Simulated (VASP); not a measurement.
# Ir3Rh (Fm-3m) in VASP: single point with r2SCAN+D3(BJ)

Aim: the single point of Ir3Rh with r2SCAN+D3(BJ).

Everything below comes from runs of VASP 6.6.1. Logs are shortened: lines on timing, memory, paths and dates and some standing lists are left out, and cuts for length are marked.

### 1 The cell of the first run

Symmetry: Fm-3m, No. 225, cubic system. Conventional cell: a = 6.137 Å, b = 6.137 Å, c = 6.137 Å, α = 90.00°, β = 90.00°, γ = 90.00°. Within 3.5 Å of Rh (site symmetry m-3m) lie 14 Ir at 2.66 to 3.07 Å. Within 3.5 Å of Ir (site symmetry m-3m) lie 8 Ir at 2.66 Å and 6 Rh at 3.07 Å. Within 3.5 Å of Ir (site symmetry -43m) lie 4 Rh at 2.66 Å and 10 Ir at 2.66 to 3.07 Å.

### 2 Single point, r2SCAN+D3(BJ)

POSCAR reads:

```
Ir3Rh
1.0
    0.0000000000      3.0686326608      3.0686326608
    3.0686326608      0.0000000000      3.0686326608
    3.0686326608      3.0686326608      0.0000000000
Rh Ir
1 3
Direct
    0.0000000000      0.0000000000      0.0000000000
    0.5000000000      0.5000000000      0.5000000000
    0.2500000000      0.2500000000      0.2500000000
    0.7500000000      0.7500000000      0.7500000000
```

INCAR.step1 reads:

```
ALGO = Normal
EDIFF = 1E-5
ENCUT = 550
GGA = PE
GGA_COMPAT = False
ISMEAR = -1
LASPH = True
LCHARG = False
LREAL = False
LWAVE = True
NBANDS = 29
NELM = 120
PREC = Accurate
SIGMA = 0.05
```

INCAR.step2 reads:

```
ALGO = Normal
EDIFF = 1E-6
ENCUT = 550
GGA_COMPAT = False
ISIF = 2
ISMEAR = -1
ISTART = 1
IVDW = 12
LASPH = True
LCHARG = False
LMIXTAU = True
LREAL = False
LWAVE = False
METAGGA = R2SCAN
NBANDS = 29
NELM = 120
PREC = Accurate
SIGMA = 0.05
VDW_A1 = 0.49484001
VDW_A2 = 5.73083694
VDW_S6 = 1.0
VDW_S8 = 0.78981345
```

KPOINTS reads:

```
k-points
0
Gamma
  7 7 7
```

Potentials or basis: VASP PAW PBE potentials, release 64 (Rh_pv, Ir).

The run is started by

```sh
> cat potpaw_PBE.64/Rh_pv/POTCAR potpaw_PBE.64/Ir/POTCAR > POTCAR
> cp INCAR.step1 INCAR
> mpirun -np 1 vasp_std > vasp.out
> cp INCAR.step2 INCAR
> mpirun -np 1 vasp_std > vasp.out
```

OUTCAR:

```text
EDIFF = 1E-6
   ENCUT = 550
   ISIF = 2
   ISMEAR = -1
   ISTART = 1
   IVDW = 12
   LASPH = True
   LREAL = False
   METAGGA = R2SCAN
   NELM = 120
   PREC = Accurate
 IVDW          = 12

 ion  position               nearest neighbor table
   1  0.000  0.000  0.000-   4 2.66   4 2.66   4 2.66   3 2.66   3 2.66   3 2.66   4 2.66   3 2.66
                             2 3.07   2 3.07   2 3.07   2 3.07   2 3.07   2 3.07
   2  0.500  0.500  0.500-   3 2.66   3 2.66   3 2.66   4 2.66   4 2.66   4 2.66   4 2.66   3 2.66
                             1 3.07   1 3.07   1 3.07   1 3.07   1 3.07   1 3.07
   3  0.250  0.250  0.250-   1 2.66   1 2.66   1 2.66   2 2.66   2 2.66   2 2.66   2 2.66   1 2.66
                             4 3.07   4 3.07   4 3.07   4 3.07   4 3.07   4 3.07
   4  0.750  0.750  0.750-   2 2.66   2 2.66   2 2.66   1 2.66   1 2.66   1 2.66   2 2.66   1 2.66
                             3 3.07   3 3.07   3 3.07   3 3.07   3 3.07   3 3.07

  LATTYP: Found a face centered cubic cell.
 ALAT       =     6.1372653216

  Lattice vectors:

 A1 = (   0.0000000000,   3.0686326608,   3.0686326608)
 A2 = (   3.0686326608,   0.0000000000,   3.0686326608)
 A3 = (   3.0686326608,   3.0686326608,   0.0000000000)

Analysis of symmetry for initial positions (statically):
=====================================================================
 Subroutine PRICEL returns:
 Original cell was already a primitive cell.

 Routine SETGRP: Setting up the symmetry group for a
 face centered cubic supercell.

 Subroutine GETGRP returns: Found 48 space group operations
 (whereof 48 operations were pure point group operations)
 out of a pool of 48 trial point group operations.

The static configuration has the point symmetry O_h .

Analysis of symmetry for dynamics (positions and initial velocities):
=====================================================================
 Subroutine PRICEL returns:
 Original cell was already a primitive cell.

 Routine SETGRP: Setting up the symmetry group for a
 face centered cubic supercell.

 Subroutine GETGRP returns: Found 48 space group operations
 (whereof 48 operations were pure point group operations)
 out of a pool of 48 trial point group operations.

The dynamic configuration has the point symmetry O_h .

 Subroutine INISYM returns: Found 48 space group operations
 (whereof 48 operations are pure point group operations),
 and found     1 'primitive' translations

----------------------------------------------------------------------------------------

                                     Primitive cell

  volume of cell :      57.7916

  direct lattice vectors                    reciprocal lattice vectors
     0.000000000  3.068632661  3.068632661    -0.162939020  0.162939020  0.162939020
     3.068632661  0.000000000  3.068632661     0.162939020 -0.162939020  0.162939020
     3.068632661  3.068632661  0.000000000     0.162939020  0.162939020 -0.162939020

  length of vectors
     4.339701927  4.339701927  4.339701927     0.282218662  0.282218662  0.282218662

  position of ions in fractional coordinates (direct lattice)
     0.000000000  0.000000000  0.000000000
     0.500000000  0.500000000  0.500000000
     0.250000000  0.250000000  0.250000000
     0.750000000  0.750000000  0.750000000

  ion indices of the primitive-cell ions
   primitive index   ion index
                 1           1
                 2           2
                 3           3
                 4           4

----------------------------------------------------------------------------------------

 KPOINTS: k-points

Automatic generation of k-mesh.
 Grid dimensions read from file:
 generate k-points for:    7    7    7

 Generating k-lattice:

  Cartesian coordinates                     Fractional coordinates (reciprocal lattice)
    -0.023277003  0.023277003  0.023277003     0.142857143  0.000000000  0.000000000
     0.023277003 -0.023277003  0.023277003     0.000000000  0.142857143  0.000000000
     0.023277003  0.023277003 -0.023277003     0.000000000  0.000000000  0.142857143

  Length of vectors
     0.040316952  0.040316952  0.040316952

  Shift w.r.t. Gamma in fractional coordinates (k-lattice)
     0.000000000  0.000000000  0.000000000

 Subroutine IBZKPT returns following result:
 ===========================================

 Found     20 irreducible k-points:

 Following reciprocal coordinates:
            Coordinates               Weight
  0.000000  0.000000  0.000000      1.000000
  0.142857  0.000000  0.000000      8.000000
  0.285714  0.000000  0.000000      8.000000
  0.428571  0.000000  0.000000      8.000000
  0.142857  0.142857  0.000000      6.000000
  0.285714  0.142857  0.000000     24.000000
[... 12 lines left out ...]
 -0.428571  0.428571  0.142857     24.000000
 -0.285714  0.428571  0.142857     24.000000
   k-points           NKPTS =     20   k-points in BZ     NKDIM =     20   number of bands    NBANDS=     29
   number of dos      NEDOS =    301   number of ions     NIONS =      4
   total plane-waves  NPLWV =  46656
   dimension x,y,z NGX =    36 NGY =   36 NGZ =   36
   dimension x,y,z NGXF=    72 NGYF=   72 NGZF=   72
   ions per type =               1   3
   NGX,Y,Z   is equivalent  to a cutoff of  13.79, 13.79, 13.79 a.u.
   NGXF,Y,Z  is equivalent  to a cutoff of  27.58, 27.58, 27.58 a.u.
 SYSTEM =  unknown system
   PREC   = accura    normal or accurate (medium, high low for compatibility)
   ISTART =      1    job   : 0-new  1-cont  2-samecut
   ICHARG =      0    charge: 1-file 2-atom 10-const
   ISPIN  =      1    spin polarized calculation?
   LNONCOLLINEAR =      F non collinear calculations
   LSORBIT =      F    spin-orbit coupling
   LASPH  =      T    aspherical Exc in radial PAW
   ENCUT  =  550.0 eV  40.42 Ry    6.36 a.u.   8.30  8.30  8.30*2*pi/ulx,y,z
   NELM   =    120;   NELMIN=  2; NELMDL=  0     # of ELM steps
   EDIFF  = 0.1E-05   stopping-criterion for ELM
   LREAL  =      F    real-space projection
   EDIFFG = 0.1E-04   stopping-criterion for IOM
   NSW    =      0    number of steps for IOM
   IBRION =     -1    ionic relax: 0-MD 1-quasi-New 2-CG
   NFREE  =      0    steps in history (QN), initial steepest desc. (CG)
   ISIF   =      2    stress and relaxation
   ISYM   =      2    0-nonsym 1-usesym 2-fastsym
   POTIM  = 0.5000    time-step for ionic-motion
   TEBEG  =    0.0;   TEEND  =   0.0 temperature during run
   PSTRESS=    0.0 pullay stress
   NELECT =      42.0000    total number of electrons
   NUPDOWN=      -1.0000    fix difference up-down
   EMIN   =  10.00;   EMAX   =-10.00  energy-range for DOS
   EFERMI =   0.00;   METHOD = LEGACY
   ISMEAR =    -1;   SIGMA  =   0.05  broadening in eV -4-tet -1-fermi 0-gaus
   EFERMI_NEDOS =   21; number of points for ismear=-14 and -15
   IALGO  =     38    algorithm
   IMIX   =      4    mixing-type and parameters
     AMIX     =   0.40;   BMIX     =  1.00
     AMIX_MAG =   1.60;   BMIX_MAG =  1.00
  volume/ion in A,a.u.               =      14.45        97.50
  Fermi-wavevector in a.u.,A,eV,Ry     =   1.471871  2.781433 29.475712  2.166404
  Thomas-Fermi vector in A             =   2.586954
   LORBIT       =      0    0 simple, 1 ext, 2 COOP (PROOUT), +10 PAW based schemes
   METAGGA = R2SCAN    functional components
   LHFCALC =     F    Hartree Fock is set to
   AEXX    =    0.0000 exact exchange contribution
   IVDW    =    12    specifies the selected vdW correction
   LEPSILON=     F    determine dielectric tensor
   LRPA    =     F    only Hartree local field effects (RPA)
 non-spin polarized calculation
  energy-cutoff  :      550.00
  volume of cell :       57.79
 maximum number of plane-waves:      1716
 NGX is ok and might be reduce to    36
   NGX = 17   NGY = 17   NGZ = 17

 number of electron      42.0000000 magnetization

 Free energy of the ion-electron system (eV)
  ---------------------------------------------------
  ext. energy  EPLUGINS =         0.00000000
  ---------------------------------------------------
  free energy    TOTEN  =      -179.00209470 eV

  energy without entropy =     -178.93159301  energy(sigma->0) =     -178.96684386

 E-fermi :   9.8052     XC(G=0): -15.0838

 val. band max:        9.7764075772   @ k =  -0.4286   0.2857   0.1429
 cond. band min:       9.8363338184   @ k =   0.4286   0.2857   0.1429
 fundamental gap:      0.0599262412
 Fermi energy:         9.8052470184

 k-point     1 :       0.0000    0.0000    0.0000
  band No.  band energies     occupation
      1     -37.9356      2.00000
      2     -37.9356      2.00000
      3     -37.9356      2.00000
      4      -0.4142      2.00000
      5       2.8553      2.00000
      6       2.8553      2.00000
[... 21 lines left out ...]
     28      18.6245      0.00000
     29      18.6245      0.00000

 k-point     2 :       0.1429    0.0000    0.0000
  band No.  band energies     occupation
      1     -37.9360      2.00000
      2     -37.9355      2.00000
      3     -37.9355      2.00000
      4      -0.0633      2.00000
      5       3.0751      2.00000
      6       3.0751      2.00000
[... 21 lines left out ...]
     28      18.7731      0.00000
     29      18.8386      0.00000

 k-point     3 :       0.2857    0.0000    0.0000
  band No.  band energies     occupation
      1     -37.9368      2.00000
      2     -37.9353      2.00000
      3     -37.9353      2.00000
      4       0.9018      2.00000
      5       3.6868      2.00000
      6       3.6868      2.00000
[... 21 lines left out ...]
     28      18.8077      0.00000
     29      18.8077      0.00000

 k-point     4 :       0.4286    0.0000    0.0000
  band No.  band energies     occupation
      1     -37.9374      2.00000
      2     -37.9351      2.00000
      3     -37.9351      2.00000
      4       2.2207      2.00000
      5       3.9230      2.00000
      6       4.4029      2.00000
[... 469 lines left out ...]
     28      19.5369      0.00000
     29      20.1528      0.00000

 k-point    19 :      -0.4286    0.4286    0.1429
  band No.  band energies     occupation
      1     -37.9379      2.00000
      2     -37.9350      2.00000
      3     -37.9343      2.00000
      4       2.7770      2.00000
      5       2.7792      2.00000
      6       3.2103      2.00000
[... 21 lines left out ...]
     28      19.0788      0.00000
     29      20.2722      0.00000

 k-point    20 :      -0.2857    0.4286    0.1429
  band No.  band energies     occupation
      1     -37.9369      2.00000
      2     -37.9360      2.00000
      3     -37.9344      2.00000
      4       2.7439      2.00000
      5       3.2212      2.00000
      6       3.2941      2.00000
[... 21 lines left out ...]
     28      19.7868      0.00000
     29      22.0349      0.00000

------------------------ aborting loop because EDIFF is reached ----------------------------------------

 Edisp (eV)   -1.30488

 E8    (eV) :    -0.4797

  FORCE on cell =-STRESS in cart. coord.  units (eV):
  Direction    XX          YY          ZZ          XY          YZ          ZX
  --------------------------------------------------------------------------------------
  -------------------------------------------------------------------------------------
  Total       0.02522     0.02522     0.02522     0.00000    -0.00000     0.00000
  in kB       0.69911     0.69911     0.69911     0.00000    -0.00000     0.00000
  external pressure =        0.70 kB  Pullay stress =        0.00 kB

 VOLUME and BASIS-vectors are now :
 -----------------------------------------------------------------------------
  energy-cutoff  :      550.00
  volume of cell :       57.79
      direct lattice vectors                 reciprocal lattice vectors
     0.000000000  3.068632661  3.068632661    -0.162939020  0.162939020  0.162939020
     3.068632661  0.000000000  3.068632661     0.162939020 -0.162939020  0.162939020
     3.068632661  3.068632661  0.000000000     0.162939020  0.162939020 -0.162939020

 POSITION                                       TOTAL-FORCE (eV/Angst)
 -----------------------------------------------------------------------------------
      0.00000      0.00000      0.00000         0.000000      0.000000     -0.000000
      3.06863      3.06863      3.06863         0.000000      0.000000     -0.000000
      1.53432      1.53432      1.53432         0.000000      0.000000     -0.000000
      4.60295      4.60295      4.60295        -0.000000     -0.000000      0.000000
 -----------------------------------------------------------------------------------
    total drift:                               -0.000000      0.000000      0.000000

  FREE ENERGIE OF THE ION-ELECTRON SYSTEM (eV)
  ---------------------------------------------------
  free  energy   TOTEN  =      -180.3069716545 eV

  energy  without entropy=     -180.2364699587  energy(sigma->0) =     -180.27172081
```

Wall time 3 min (1 thread of Intel Xeon 8481C, shared host); peak memory 0.25 GiB.

Results:

- Free energy: -180.3070 eV
- Pressure: 0.1 GPa
- Band gap on the k mesh: zero (bands 21 and 22 overlap by 0.54 eV)
- Dispersion energy per atom: -0.326 eV

Levels at points of the mesh, in eV from the Fermi level:
| k point | band 17 | band 18 | band 19 | band 20 | band 21 | band 22 | band 23 | band 24 | band 25 | band 26 |
| --- | --- | --- | --- | --- | --- | --- | --- | --- | --- | --- |
| (0.00, 0.00, 0.00) | -0.55 | -0.04 | -0.04 | 0.13 | 0.13 | 1.50 | 1.50 | 1.50 | 6.30 | 7.67 |

Caveat: three body term missing; the PAW data sets were made with another functional, which shifts forces and pressure a little; spin-orbit coupling is left out, which moves the levels of the heavy elements.

The gap in the log of VASP goes by the Fermi energy; the results here count the filled bands.